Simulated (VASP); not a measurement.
```cif
data_B2N2
_chemical_formula_sum 'B2 N2'
_space_group_name_H-M_alt 'P 1'
_space_group_IT_number 1
_cell_length_a 2.50400
_cell_length_b 2.50400
_cell_length_c 6.66000
_cell_angle_alpha 90.000
_cell_angle_beta 90.000
_cell_angle_gamma 120.000
loop_
_space_group_symop_operation_xyz
  'x, y, z'
loop_
_atom_site_label
_atom_site_type_symbol
_atom_site_fract_x
_atom_site_fract_y
_atom_site_fract_z
_atom_site_occupancy
B1 B 0.33333 0.66667 0.25000 1
B2 B 0.66667 0.33333 0.75000 1
N1 N 0.66667 0.33333 0.25000 1
N2 N 0.33333 0.66667 0.75000 1
```

Method: Bethe-Salpeter equation (Tamm-Dancoff) on G0W0 levels and PBE orbitals, VASP's PBE PAW potentials (set 64) (plane waves; VASP). Numerical set-up: PREC = Normal, 500 eV cut-off, 4×4×4 Γ-centred mesh, Gaussian smearing of 0.010 eV, potentials B_GW N_GW_new.

The mesh is coarse, so the spectrum and binding energies are not converged.

The BSE takes 6 valence and 6 conduction bands in the Tamm-Dancoff approximation; the smallest direct G0W0 gap on the mesh is 6.81 eV.

Task: Where does the first bright exciton lie on this mesh?

Result: At 6.31 eV. Its distance from the direct gap isn't a converged binding energy on a mesh this coarse, which leaves out the K point.

(ħω (eV), ε₂): (0.00, 0.00); (0.20, 0.00); (0.40, 0.00); (0.60, 0.01); (0.80, 0.01); (1.00, 0.01); (1.20, 0.01); (1.40, 0.01); (1.60, 0.02); (1.80, 0.02); (2.10, 0.02); (2.30, 0.03); (2.50, 0.03); (2.70, 0.03); (2.90, 0.04); (3.10, 0.04); (3.30, 0.05); (3.50, 0.06); (3.70, 0.07); (3.90, 0.08); (4.10, 0.09); (4.30, 0.11); (4.50, 0.14); (4.70, 0.17); (4.90, 0.22); (5.10, 0.30); (5.30, 0.42); (5.50, 0.64); (5.70, 1.11); (5.90, 2.35); (6.20, 19.0); (6.40, 21.8); (6.60, 4.43); (6.80, 2.18); (7.00, 2.44); (7.20, 2.81); (7.40, 2.73); (7.60, 0.96); (7.80, 1.15); (8.00, 0.96)

The compound is BN in the hex structure. The cell was not relaxed at this level.
